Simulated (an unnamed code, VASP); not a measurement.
# Cross-check of GaN ((9,0) GaN nanotube) between VASP and the unnamed code, part 2 of 2

One calculation is typed for both programs; each brings its own data sets. How far apart do they land? Of the first pair: The structure shown is the start of the unnamed-code relaxation below; VASP solves that cell, so the two are compared at the walk's first step.

VASP 6.6.1 and the unnamed code.

So far: The starting structure; the unnamed code: relaxation, PBE; VASP: single point, PBE, start cell, pair 1.

## Step 4: Differences

Known differences besides the potentials themselves: the cutoff is 420 eV in the unnamed code and 520 eV in VASP (PREC = Accurate, projectors in real space). Total energies have different zeros and are not compared.

Forces on 10 of the 36 atoms, those with the largest forces and the largest differences (eV/Å; atoms numbered as in POSCAR):

| atom | unnamed code x, y, z | VASP x, y, z |
| --- | --- | --- |
| Ga5 | -0.052, -0.294, 0.182 | -0.053, -0.301, 0.179 |
| Ga6 | -0.052, 0.294, 0.182 | -0.053, 0.301, 0.179 |
| Ga13 | 0.052, -0.294, 0.182 | 0.053, -0.301, 0.179 |
| N21 | -0.272, 0.472, -0.182 | -0.269, 0.466, -0.180 |
| N22 | -0.272, -0.472, -0.182 | -0.269, -0.466, -0.180 |
| N27 | 0.545, 0.000, -0.182 | 0.538, 0.000, -0.180 |
| N28 | -0.545, 0.000, -0.182 | -0.538, 0.000, -0.180 |
| N29 | -0.417, 0.350, -0.182 | -0.411, 0.345, -0.180 |
| N33 | 0.272, 0.472, -0.182 | 0.269, 0.466, -0.180 |
| N34 | 0.272, -0.472, -0.182 | 0.269, -0.466, -0.180 |

The forces differ by 3.7 meV/Å r.m.s., which is 1.4 % of the r.m.s. force of 0.273 eV/Å (both taken over all components).

## Step 5: unnamed code: relaxation, PBE

This run makes the geometry at which the two programs are then compared. The cell compared in this pair holds 1401.25 Å³, against 1404.83 Å³ for the pair before.

The structure compared here is the end of the unnamed-code relaxation.

This is the run of step 2 again, met here at its other cell.

## Step 6: VASP: single point, PBE, cell relaxed in part, pair 2

The same cell, functional, mesh and smearing now go to VASP, with its own data sets.

INCAR

```
SYSTEM = GaN
PREC = Accurate
ENCUT = 600
EDIFF = 1E-06
NELM = 120
ISMEAR = -1
SIGMA = 0.05
LREAL = Auto
ALGO = Normal
GGA = PE
NBANDS = 188
LORBIT = 11
LWAVE = .FALSE.
LCHARG = .FALSE.
ISIF = 2
LASPH = .TRUE.
GGA_COMPAT = .FALSE.
EFERMI = MIDGAP
KPAR = 4
```

POSCAR

```
GaN
1.0
   15.9800000000      0.0000000000      0.0000000000
    0.0000000000     15.8400000000      0.0000000000
    0.0000000000      0.0000000000      5.5358576655
Ga N
18 18
Direct
    0.2294763066      0.5992734392      0.9992917997
    0.2294763066      0.4007265608      0.9992917997
    0.3561015333      0.7512938508      0.9992864579
    0.3561015333      0.2487061492      0.9992864579
    0.5499550305      0.7857342017      0.9992825083
    0.5499550305      0.2142657983      0.9992825083
    0.7204649552      0.6865405632      0.9992884484
    0.7204649552      0.3134594368      0.9992884484
    0.7879049724      0.5000000000      0.9992900173
    0.2120716301      0.5000000000      0.4992900173
    0.2795116473      0.6865405632      0.4992884484
    0.2795116473      0.3134594368      0.4992884484
    0.4500215719      0.7857342017      0.4992825083
    0.4500215719      0.2142657983      0.4992825083
    0.6438750691      0.7512938508      0.4992864579
    0.6438750691      0.2487061492      0.4992864579
    0.7705002958      0.5992734392      0.4992917997
    0.7705002958      0.4007265608      0.4992917997
    0.2222506991      0.6019323770      0.3340508379
    0.2222506991      0.3980676230      0.3340508379
    0.3522596384      0.7580179881      0.3340435461
    0.3522596384      0.2419820119      0.3340435461
    0.5512855512      0.7933624585      0.3340366351
    0.5512855512      0.2066375415      0.3340366351
    0.7263564364      0.6915327153      0.3340459669
    0.7263564364      0.3084672847      0.3340459669
    0.7956016029      0.5000000000      0.3340575788
    0.2043749996      0.5000000000      0.8340575788
    0.2736201661      0.6915327153      0.8340459669
    0.2736201661      0.3084672847      0.8340459669
    0.4486910512      0.7933624585      0.8340366351
    0.4486910512      0.2066375415      0.8340366351
    0.6477169640      0.7580179881      0.8340435461
    0.6477169640      0.2419820119      0.8340435461
    0.7777259034      0.6019323770      0.8340508379
    0.7777259034      0.3980676230      0.8340508379
```

KPOINTS

```
Automatic mesh
0
Gamma
1 1 15
0 0 0
```

The projector-augmented-wave data sets are Ga_d and N (PBE family, release 64).

Launch:

```
$ mpirun -np 4 vasp_std
```

Numbers of over 12 decimals in the logs are rounded to 6 here.

What it wrote:

```text
[... set-up lines as in an earlier step ...]
 entering main loop
       N       E                     dE             d eps       ncg     rms          rms(c)
DAV:   1     0.444814249306E+04    0.44481E+04   -0.14753E+05  3104   0.222E+03
DAV:   2     0.111867594893E+04   -0.33295E+04   -0.32239E+04  3120   0.602E+02
DAV:   3    -0.106663849091E+02   -0.11293E+04   -0.10811E+04  3992   0.254E+02
DAV:   4    -0.236054690583E+03   -0.22539E+03   -0.22237E+03  3936   0.991E+01
[...]
DAV:  24    -0.204493352408E+03   -0.15840E-05   -0.85479E-06  3784   0.180E-02    0.127E-03
DAV:  25    -0.204493353753E+03   -0.13454E-05   -0.21483E-06  2392   0.127E-02    0.802E-04
DAV:  26    -0.204493354397E+03   -0.64389E-06   -0.43107E-07  2080   0.524E-03
   1 F= -.20449335E+03 E0= -.20449335E+03  d E =-.291268E-08
```

OUTCAR, selected parts (step 6):

```text
  Total       -0.9568598     -0.9394002     -1.2281462      0.0000000      0.0000000      0.0000000
  in kB       -1.0940622     -1.0740991     -1.4042479      0.0000000      0.0000000      0.0000000
  external PRESSURE =      -1.1908031 kB  Pullay stress =       0.0000000 kB

 POSITION                                       TOTAL-FORCE (eV/Angst)
 -----------------------------------------------------------------------------------
      3.66703      9.49249      5.53194        -0.005758      0.002822     -0.001723
      3.66703      6.34751      5.53194        -0.005758     -0.002822     -0.001723
      5.69050     11.90049      5.53191        -0.002014      0.006655     -0.000753
      5.69050      3.93951      5.53191        -0.002014     -0.006655     -0.000753
      8.78828     12.44603      5.53189         0.001899      0.006607     -0.001535
      8.78828      3.39397      5.53189         0.001899     -0.006607     -0.001535
     11.51303     10.87480      5.53192         0.004610      0.004374     -0.001221
     11.51303      4.96520      5.53192         0.004610     -0.004374     -0.001221
     12.59072      7.92000      5.53193         0.006442     -0.000000     -0.001938
      3.38890      7.92000      2.76400        -0.006442     -0.000000     -0.001938
      4.46660     10.87480      2.76399        -0.004610      0.004374     -0.001221
      4.46660      4.96520      2.76399        -0.004610     -0.004374     -0.001221
      7.19134     12.44603      2.76396        -0.001899      0.006607     -0.001535
      7.19134      3.39397      2.76396        -0.001899     -0.006607     -0.001535
[...]
-----------------------------------------------------------------------------------
    total drift:                                0.000003      0.000000     -0.010853

  FREE ENERGIE OF THE ION-ELECTRON SYSTEM (eV)
  ---------------------------------------------------
  free  energy   TOTEN  =      -204.4933543968 eV

  energy  without entropy=     -204.4933543939  energy(sigma->0) =     -204.49335440

[... 1 part as in an earlier step ...]

[... 2 further parts left out ...]
[key lines of the parts left out:]
E-fermi :  -1.3392
```

## Step 7: Side by side

What differs besides the data sets and the points named for the pairs above, as far as they apply: the cutoff is 420 eV in the unnamed code and 600 eV in VASP (PREC = Accurate, projectors in real space); the unnamed code's pressure holds a Pulay correction, VASP's none. Total energies have different zeros and are not compared.

Compared:

| quantity | unnamed code | VASP | difference |
| --- | --- | --- | --- |
| pressure (GPa) | 0.00 | -0.12 | +0.12 |
| gap on the k mesh (eV) | 1.954 | 1.954 | 0.000 |

The largest component of a force difference here is 10 meV/Å. A gap on the mesh is an upper bound, since the band edges may lie between its points.

## Step 8: Outcome

| Item | Value |
| --- | --- |
| r.m.s. force difference (single point, PBE, start cell, pair 1) | 1.4 % of the r.m.s. force |
| difference in gap on the k mesh (single point, PBE, cell relaxed in part, pair 2) | 2.8e-4 eV |

**Reading.** The r.m.s. force difference is 1.4 % of the r.m.s. force (single point, PBE, start cell, pair 1), within the 3 % picked in this series as the mark of a large difference. How closely two codes agree says nothing of how well the functional describes the real material.

[Lines on the potential files, build, host, timing and source positions are cut from VASP's logs without a mark.]

[Logs are printed without paths, hosts, clocks, repeated set-up lines and the standing remarks that a program may print on its own settings, such as how far it seeks lower states.]

[Hosts, paths, dates, database ids (printed as entryN), source tags and the programs' standing remarks are cut or masked in the printed files.]

[VASP runs that did not converge can be left out without a line of their own.]
